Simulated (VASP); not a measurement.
An input for Quantum ESPRESSO's pw.x (written as the equivalent of a VASP run, and not itself run):

```
&CONTROL
  calculation = 'scf'
  pseudo_dir = './pseudo'
  outdir = './out'
  tprnfor = .true.
  tstress = .true.
/
&SYSTEM
  ibrav = 0
  nat = 8
  ntyp = 4
  ecutwfc = 92
  occupations = 'smearing'
  smearing = 'fermi-dirac'
  degauss = 0.003675
  input_dft = 'pbesol'
/
&ELECTRONS
  conv_thr = 7.3e-08
  electron_maxstep = 100
/
ATOMIC_SPECIES
  Zn 65.380 Zn.upf
  Cu 63.546 Cu.upf
  Ge 72.630 Ge.upf
  S 32.060 S.upf
CELL_PARAMETERS angstrom
    -2.6100590    2.6100590    5.2471030
     2.6100590   -2.6100590    5.2471030
     2.6100590    2.6100590   -5.2471030
ATOMIC_POSITIONS crystal
  Zn   0.0046280 -0.0116020  0.0033790
  Cu   0.2579430  0.7481940  0.5080090
  Cu   0.7541310  0.2603540  0.5153470
  Ge   0.5005750  0.5101120 -0.0009690
  S    0.8674530  0.8797200  0.4976140
  S    0.1249050  0.6136150 -0.0012380
  S    0.3766350  0.3747290  0.4951500
  S    0.6137300  0.1248780 -0.0172920
K_POINTS automatic
  5 5 5 0 0 0
```

Task: Translate this input to VASP (INCAR, KPOINTS, POSCAR, choice of POTCAR).

Result: This is not unique; one that fits is 
### INCAR
```
# general
SYSTEM   =  ZnCu2GeS4
PREC     =  Accurate
ENCUT    =  300
LREAL    =  .FALSE.
LASPH    =  .TRUE.   # aspherical one-centre terms

# electronic loop
EDIFF    =  1E-6   # SCF stop (eV)
NELM     =  100   # most electronic steps
ALGO     =  Normal
LMAXMIX  =  4

# smearing
ISMEAR   =  -1
SIGMA    =  0.05

# functional
GGA      =  PS   # PBEsol

# ions
ISIF     =  2   # forces and stress, cell fixed

# output
LWAVE    =  .FALSE.
LCHARG   =  .FALSE.
```

POSCAR:
```
ZnCu2GeS4
1
   -2.6100590000     2.6100590000     5.2471030000
    2.6100590000    -2.6100590000     5.2471030000
    2.6100590000     2.6100590000    -5.2471030000
Zn Cu Ge S
1 2 1 4
Direct
  0.0046280000  -0.0116020000   0.0033790000
  0.2579430000   0.7481940000   0.5080090000
  0.7541310000   0.2603540000   0.5153470000
  0.5005750000   0.5101120000  -0.0009690000
  0.8674530000   0.8797200000   0.4976140000
  0.1249050000   0.6136150000  -0.0012380000
  0.3766350000   0.3747290000   0.4951500000
  0.6137300000   0.1248780000  -0.0172920000
```

KPOINTS:
```
Automatic mesh
0
Gamma
5 5 5
0 0 0
```

POTCAR, in this order: Zn Cu Ge_d S (PBE.64 set). Program: vasp_std.

What does not carry over: the potentials are each code's own (VASP's PAW set, PseudoDojo norm-conserving files in pw.x), so ENCUT and ecutwfc are chosen apart and not converted; conv_thr bounds pw.x's estimated SCF error, while EDIFF bounds the energy change between steps.

The structure comes from a computed database's ZnCu2GeS4 entry; how it stands against other phases isn't given here. The cell was not relaxed at this level, atoms are displaced from their ideal sites.
